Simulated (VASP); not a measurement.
```xyz
4
Lattice="1.8231 -3.1578 0.0000 1.8231 3.1578 0.0000 0.0000 0.0000 5.4966" Properties=species:S:1:pos:R:3 pbc="T T T"
Mn     3.6463     0.0000     2.7483
Mn     3.6463     0.0000     5.4966
As     1.8231     1.0526     1.3741
As     1.8231    -1.0526     4.1224
```
Starting moments (μB, in the order of the record's atoms Mn Mn As As): 2.9 2.9 -0.1 -0.1.

These are PBE GGA, VASP's PBE PAW potentials (set 64) (plane waves; VASP) values and carry that method's errors. Numerical set-up: 480 eV cut-off, 18×18×8 Γ-centred mesh, first-order Methfessel-Paxton smearing of 0.10 eV, potentials Mn_pv As.

Each row applies one change to this cell, which was relaxed at other settings and keeps the small stress of the first row; at a fixed cut-off the stress holds a Pulay part, so it need not integrate to ΔE exactly. Stress is in GPa, positive when the cell is compressed.

```tsv
change	ΔE (meV/atom)	σxx	σyy	σzz	largest shear component, with its sign (GPa)	largest force (eV/Å)	moment (μB)
none	0.0	0.32	0.32	0.27	0.00	0.000	5.61
biaxial strain of +0.5 % in the xy plane	-0.2	-0.13	-0.13	-0.01	0.00	0.000	5.74
biaxial strain of -0.5 % in the xy plane	0.7	0.99	0.99	0.78	0.00	0.000	5.50
biaxial strain of +1.0 % in the xy plane	0.0	-0.55	-0.55	-0.20	0.00	0.000	5.88
biaxial strain of -1.0 % in the xy plane	2.3	1.94	1.94	1.54	0.00	0.000	5.42
biaxial strain of +1.5 % in the xy plane	0.6	-1.09	-1.09	-0.47	0.00	0.000	5.99
biaxial strain of -1.5 % in the xy plane	4.9	3.19	3.19	2.50	0.00	0.000	5.38
biaxial strain of +2.0 % in the xy plane	1.8	-1.72	-1.72	-0.80	0.00	0.000	6.07
biaxial strain of -2.0 % in the xy plane	8.8	4.52	4.52	3.50	0.00	0.000	5.35
biaxial strain of +2.5 % in the xy plane	3.7	-2.39	-2.39	-1.17	0.00	0.000	6.15
biaxial strain of -2.5 % in the xy plane	14.0	5.69	5.69	4.43	0.00	0.000	5.27
biaxial strain of +3.0 % in the xy plane	6.3	-3.12	-3.12	-1.59	0.00	0.000	6.21
biaxial strain of -3.0 % in the xy plane	20.2	6.68	6.68	5.26	0.00	0.000	5.16
```

Failed runs are left out, and for metals the shear rows, which the mesh's noise covers.

The compound is MnAs in the NiAs type structure. The spin order is the one that the start imposed; others were not tried in this run.
